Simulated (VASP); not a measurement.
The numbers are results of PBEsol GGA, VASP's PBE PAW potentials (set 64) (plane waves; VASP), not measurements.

A VASP calculation is set up with these files.

**POSCAR**
```
PtTe2
1
    1.9364975194    -3.3541074382     0.0000000000
    1.9364975194     3.3541074382     0.0000000000
    0.0000000000     0.0000000000     4.4777534871
Te Pt
2 1
Direct
  0.3333330000   0.6666670000   0.2868611383
  0.6666670000   0.3333330000   0.7131388617
  0.0000000000   0.0000000000   0.0000000000
```

**KPOINTS**
```
Automatic mesh
0
Gamma
9 9 7
0 0 0
```

INCAR:
```
SYSTEM = PtTe2
PREC = Accurate
ENCUT = 500
EDIFF = 1E-6
NELM = 100
ALGO = Normal
LREAL = .FALSE.
LASPH = .TRUE.
ISMEAR = 1
SIGMA = 0.1
GGA = PS
LMAXMIX = 6
LWAVE = .FALSE.
LCHARG = .FALSE.
IBRION = 2
ISIF = 3
NSW = 40
EDIFFG = -0.02
PSTRESS = 450
```

POTCAR, in this order: Te Pt (PBE.64 set). Program: vasp_std.

Energy and stress use the plane-wave basis of the starting cell. Unless said otherwise, spin-orbit coupling is left out, though it shifts the bands of the heavy elements here.

Task: Predict the energy per atom (σ→0), volume per atom, band gap (on the k-mesh).

Result: 
The energy per atom (σ→0) comes out as -432.8 kJ/mol-atom, the band gap (on the k-mesh) is none (metal, semimetal or under 0.01 eV) and the volume per atom is 18.29 Å³/atom.

**OSZICAR**
```
...
  10 F= 0.19579974E+01 E0= 0.19579887E+01  d E =-.414138E-03
       N       E                     dE             d eps       ncg     rms          rms(c)
DAV:   1    -0.134563880337E+02    0.21502E-01   -0.31546E-02  2224   0.135E+00    0.161E-01
DAV:   2    -0.134557526345E+02    0.63540E-03   -0.30670E-03  2455   0.533E-01    0.108E-01
DAV:   3    -0.134556722980E+02    0.80337E-04   -0.24123E-04  2371   0.145E-01    0.410E-02
DAV:   4    -0.134556440742E+02    0.28224E-04   -0.79157E-05  2518   0.591E-02    0.259E-02
DAV:   5    -0.134556432836E+02    0.79054E-06   -0.64757E-06  2476   0.206E-02
  11 F= 0.19577751E+01 E0= 0.19577820E+01  d E =-.636396E-03
```

The compound is PtTe2 in the 1T layered structure. This run relaxes it under an external pressure of 45 GPa. F and E0 in the OSZICAR therefore include the pressure-volume term (they are enthalpies), while the energy per atom given above leaves it out. Symmetry was kept, so distortions that lower it aren't found.
